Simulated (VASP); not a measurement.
Level of theory: PBE GGA, VASP's PBE PAW potentials (set 64) (plane waves; VASP).

The input files of a VASP run:

### INCAR
```
SYSTEM=Si2W
PREC=Accurate; ENCUT=300; LREAL=.FALSE.
LASPH=.TRUE.
EDIFF=1E-6; NELM=100; ALGO=Normal
LMAXMIX=6
ISMEAR=1; SIGMA=0.03
GGA=PE
ISIF=2
LWAVE=.FALSE.; LCHARG=.FALSE.
```

KPOINTS:
```
Automatic
0
gamma
  7 7 7
```

### POSCAR
```
Si2W
1
   -1.5806830000     1.5806830000     3.8362730000
    1.5806830000    -1.5806830000     3.8362730000
    1.5806830000     1.5806830000    -3.8362730000
Si W
2 1
Direct
  0.3349900000   0.3349900000   0.0000000000
  0.6650100000   0.6650100000   0.0000000000
  0.0000000000   0.0000000000   0.0000000000
```

POTCAR, in this order: Si W_sv (PBE.64 set). Program: vasp_std.

What VASP printed:

### OUTCAR
```
 ion  position               nearest neighbor table
   1  0.335  0.335  0.000-   2 2.53   3 2.57   3 2.57   3 2.57   3 2.57   3 2.57   2 2.59   2 2.59
                             2 2.59   2 2.59
   2  0.665  0.665  0.000-   1 2.53   3 2.57   3 2.57   3 2.57   3 2.57   3 2.57   1 2.59   1 2.59
                             1 2.59   1 2.59
   3  0.000  0.000  0.000-   2 2.57   2 2.57   2 2.57   1 2.57   1 2.57   1 2.57   2 2.57   1 2.57
                             1 2.57   2 2.57
  LATTYP: Found a body centered tetragonal cell.
 ALAT       =     3.1613660000
 C/A-ratio  =     2.4269717584
 Subroutine PRICEL returns:
 Original cell was already a primitive cell.
 Subroutine GETGRP returns: Found 16 space group operations
The static configuration has the point symmetry D_4h.
The dynamic configuration has the point symmetry D_4h.
 Subroutine INISYM returns: Found 16 space group operations
 Subroutine IBZKPT returns following result:
 Found     40 irreducible k-points:

 Following reciprocal coordinates:
            Coordinates               Weight
  0.000000  0.000000  0.000000      1.000000
  0.142857 -0.000000  0.000000      8.000000
  0.285714  0.000000  0.000000      8.000000
  0.428571  0.000000  0.000000      8.000000
  0.142857  0.142857  0.000000      8.000000
  0.285714  0.142857  0.000000     16.000000
  0.428571  0.142857  0.000000     16.000000
 -0.428571  0.142857  0.000000     16.000000
 -0.285714  0.142857  0.000000     16.000000
 -0.142857  0.142857  0.000000      4.000000
  0.285714  0.285714 -0.000000      8.000000
  0.428571  0.285714 -0.000000     16.000000
 -0.428571  0.285714 -0.000000     16.000000
 -0.285714  0.285714  0.000000      4.000000
  0.428571  0.428571  0.000000      8.000000
 -0.428571  0.428571  0.000000      4.000000
  0.142857  0.142857  0.142857      8.000000
  0.285714  0.142857  0.142857     16.000000
 -0.142857  0.142857  0.142857      4.000000
  0.285714  0.285714  0.142857      8.000000
  0.428571  0.285714  0.142857      8.000000
 -0.285714  0.285714  0.142857      8.000000
 -0.142857  0.285714  0.142857      8.000000
 -0.428571  0.428571  0.142857      8.000000
 -0.285714  0.428571  0.142857     16.000000
 -0.142857  0.428571  0.142857      8.000000
 -0.428571 -0.428571  0.142857      8.000000
 -0.285714 -0.428571  0.142857     16.000000
 -0.142857 -0.428571  0.142857      8.000000
 -0.285714 -0.285714  0.142857      8.000000
 -0.142857 -0.285714  0.142857      8.000000
 -0.142857 -0.142857  0.142857      2.000000
 -0.285714  0.285714  0.285714      4.000000
 -0.428571  0.428571  0.285714      8.000000
 -0.285714  0.428571  0.285714      8.000000
 -0.428571 -0.428571  0.285714      8.000000
 -0.285714 -0.428571  0.285714      8.000000
 -0.285714 -0.285714  0.285714      2.000000
 -0.428571  0.428571  0.428571      4.000000
 -0.428571 -0.428571  0.428571      2.000000
   k-points           NKPTS =     40   k-points in BZ     NKDIM =     40   number of bands    NBANDS=     15
   number of dos      NEDOS =    301   number of ions     NIONS =      3
   total plane-waves  NPLWV =  21952
   dimension x,y,z NGX =    28 NGY =   28 NGZ =   28
   dimension x,y,z NGXF=    56 NGYF=   56 NGZF=   56
   ions per type =               2   1
   PREC   = accura    normal or accurate (medium, high low for compatibility)
   ISTART =      0    job   : 0-new  1-cont  2-samecut
   ICHARG =      2    charge: 1-file 2-atom 10-const
   ISPIN  =      1    spin polarized calculation?
   LNONCOLLINEAR =      F non collinear calculations
   LSORBIT =      F    spin-orbit coupling
   INIWAV =      1    electr: 0-lowe 1-rand  2-diag
   ENCUT  =  300.0 eV  22.05 Ry    4.70 a.u.   6.27  6.27  6.27*2*pi/ulx,y,z
...
```

### OSZICAR
```
       N       E                     dE             d eps       ncg     rms          rms(c)
DAV:   1     0.920120714478E+02    0.92012E+02   -0.82732E+03  1208   0.101E+03
DAV:   2    -0.228530824268E+02   -0.11487E+03   -0.11323E+03  1452   0.281E+02
DAV:   3    -0.254412038150E+02   -0.25881E+01   -0.25843E+01  1550   0.404E+01
DAV:   4    -0.254567796908E+02   -0.15576E-01   -0.15575E-01  1424   0.359E+00
DAV:   5    -0.254569413842E+02   -0.16169E-03   -0.16167E-03  1578   0.348E-01    0.283E+01
DAV:   6    -0.247527059953E+02    0.70424E+00   -0.38248E+00  1424   0.151E+01    0.105E+01
DAV:   7    -0.246709569355E+02    0.81749E-01   -0.20085E-01  1326   0.281E+00    0.478E+00
DAV:   8    -0.246520710707E+02    0.18886E-01   -0.31609E-02  1508   0.158E+00    0.310E-01
DAV:   9    -0.246516975506E+02    0.37352E-03   -0.12095E-03  1480   0.258E-01    0.171E-01
DAV:  10    -0.246516267133E+02    0.70837E-04   -0.26689E-04  1459   0.162E-01    0.378E-02
DAV:  11    -0.246516222668E+02    0.44465E-05   -0.24511E-05  1494   0.400E-02    0.129E-02
DAV:  12    -0.246516223434E+02   -0.76646E-07   -0.10742E-06   957   0.816E-03
   1 F= -.24651622E+02 E0= -.24651603E+02  d E =-.592767E-04
```

**OUTCAR**
```
------------------------ aborting loop because EDIFF is reached ----------------------------------------
  FORCE on cell =-STRESS in cart. coord.  units (eV):
  Direction    XX          YY          ZZ          XY          YZ          ZX
  --------------------------------------------------------------------------------------
  Total        3.7663319      3.7663319      4.6977199      0.0000000      0.0000000      0.0000000
  in kB      157.3874536    157.3874536    196.3082885      0.0000000      0.0000000      0.0000000
  external PRESSURE =     170.3610653 kB  Pullay stress =       0.0000000 kB
  volume of cell :       38.34
      direct lattice vectors                 reciprocal lattice vectors
    -1.580683000  1.580683000  3.836273000     0.000000000  0.316318958  0.130334833
     1.580683000 -1.580683000  3.836273000     0.316318958  0.000000000  0.130334833
     1.580683000  1.580683000 -3.836273000     0.316318958  0.316318958  0.000000000
 POSITION                                       TOTAL-FORCE (eV/Angst)
 -----------------------------------------------------------------------------------
      0.00000      0.00000      2.57023         0.000000      0.000000     -0.246360
      0.00000      0.00000      5.10232        -0.000000     -0.000000      0.246360
      0.00000      0.00000      0.00000         0.000000      0.000000     -0.000000
 -----------------------------------------------------------------------------------
    total drift:                               -0.000000      0.000000      0.000000
  FREE ENERGIE OF THE ION-ELECTRON SYSTEM (eV)
  ---------------------------------------------------
  free  energy   TOTEN  =       -24.6516223434 eV

  energy  without entropy=      -24.6515630667  energy(sigma->0) =      -24.65160258
```
(Selected blocks of OUTCAR.)

**OUTCAR**
```
 val. band max:       12.7116595189   @ k =  -0.4286  -0.4286   0.4286

 cond. band min:      12.7426196297   @ k =  -0.4286  -0.4286   0.2857


 Fermi energy:        12.7195292847

 k-point     1 :       0.0000    0.0000    0.0000
  band No.  band energies     occupation
      1     -60.9667      2.00000
      2     -25.2890      2.00000
      3     -25.2507      2.00000
      4     -25.2507      2.00000
      5      -1.7883      2.00000
      6       5.5340      2.00000
      7       9.1258      2.00000
      8       9.1551      2.00000
      9       9.7349      2.00000
     10       9.7349      2.00000
     11      13.3770      0.00000
     12      15.4965      0.00000
     13      15.8211      0.00000
     14      15.9210      0.00000
     15      15.9210      0.00000

 k-point     2 :       0.1429   -0.0000    0.0000
  band No.  band energies     occupation
      1     -60.9653      2.00000
      2     -25.3021      2.00000
      3     -25.2853      2.00000
      4     -25.2461      2.00000
      5      -1.3815      2.00000
      6       5.5794      2.00000
      7       7.9462      2.00000
      8       9.1383      2.00000
      9       9.9989      2.00000
     10      10.1909      2.00000
     11      12.1823      2.00000
     12      14.6731      0.00000
     13      15.3084      0.00000
     14      16.6441      0.00000
     15      17.2321      0.00000

 k-point     3 :       0.2857    0.0000    0.0000
  band No.  band energies     occupation
      1     -60.9612      2.00000
      2     -25.4150      2.00000
      3     -25.2768      2.00000
      4     -25.2358      2.00000
      5      -0.2251      2.00000
      6       5.1071      2.00000
      7       6.9573      2.00000
      8       8.4875      2.00000
      9      10.2196      2.00000
     10      10.3753      2.00000
     11      11.2158      2.00000
     12      14.1934      0.00000
     13      15.2854      0.00000
     14      17.1448      0.00000
     15      17.7362      0.00000
...
```

At this cut-off the stress carries a Pulay error, which pulls relaxed volumes low.  Unless said otherwise, spin-orbit coupling is left out, though it shifts the bands of the heavy elements here.

The structure is a computed database's body-centred tetragonal Si2W entry with its cell scaled down, so the crystal is compressed and the pressure is large and positive; how it stands against other phases isn't given here. The cell was not relaxed at this level. The k-mesh is coarse (spacing up to 0.40 per Å, 2π included), so the numbers may not be converged in it. The crystal is a metal: the printed "val. band max" and "cond. band min" are only the levels of this mesh nearest the Fermi energy, and the space between them is no band gap. The run is one of a series of settings (SIGMA = 0.03, KPOINTS 7×7×7 Γ-centred mesh against the base run), some of them coarse on purpose.
